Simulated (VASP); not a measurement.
Ni$_{3}$Sn$_{4}$ (space group C2/m): the measured cell of entry 2106093 of the Crystallography Open Database is

```cif
data_Ni6Sn8
_chemical_formula_sum 'Sn8 Ni6'
_space_group_name_H-M_alt 'C2/m'
_space_group_IT_number 12
_space_group_name_Hall '-C 2y'
_cell_length_a 12.21400
_cell_length_b 4.06000
_cell_length_c 5.21900
_cell_angle_alpha 90.000
_cell_angle_beta 105.000
_cell_angle_gamma 90.000
loop_
_space_group_symop_operation_xyz
  'x, y, z'
  '-x, -y, -z'
  '-x, y, -z'
  'x, -y, z'
  'x+1/2, y+1/2, z'
  '-x+1/2, -y+1/2, -z'
  '-x+1/2, y+1/2, -z'
  'x+1/2, -y+1/2, z'
loop_
_atom_site_label
_atom_site_type_symbol
_atom_site_symmetry_multiplicity
_atom_site_Wyckoff_symbol
_atom_site_fract_x
_atom_site_fract_y
_atom_site_fract_z
_atom_site_occupancy
Sn1 Sn 4 i 0.17180 0.00000 0.81230 1
Sn2 Sn 4 i 0.07140 0.50000 0.31360 1
Ni1 Ni 2 a 0.00000 0.00000 0.00000 1
Ni2 Ni 4 i 0.21470 0.00000 0.33690 1
```
(The calculation used a cell of 7 atoms; values per cell refer to that cell.)

Level of theory: PBE GGA with D3 dispersion (Becke-Johnson damping), VASP's PBE PAW potentials (set 64) (plane waves; VASP 6.6.1). Numerical set-up: 400 eV cut-off, 9×9×7 Γ-centred mesh, tetrahedra with Blöchl corrections, potentials Sn_d Ni.

The calculation is for a static lattice at zero pressure; the measurement, whose temperature isn't given here, holds thermal and zero-point expansion. The entry's conditions were not checked, so it may have been measured under pressure.

Problem. How far does the relaxed conventional cell lie from the measured one?

Solution. 
```tsv
	measured	computed	difference
a (Å)	12.214	12.177	-0.3 %
b (Å)	4.060	4.040	-0.5 %
c (Å)	5.219	5.205	-0.3 %
β (°)	105.00	105.31	+0.3 %
V (Å³/atom)	17.86	17.64	-1.2 %
```

The structure comes from a measured Ni3Sn4 entry (C2/m) of the Crystallography Open Database, whose conditions weren't checked. It was relaxed first. Symmetry was kept, so distortions that lower it aren't found.
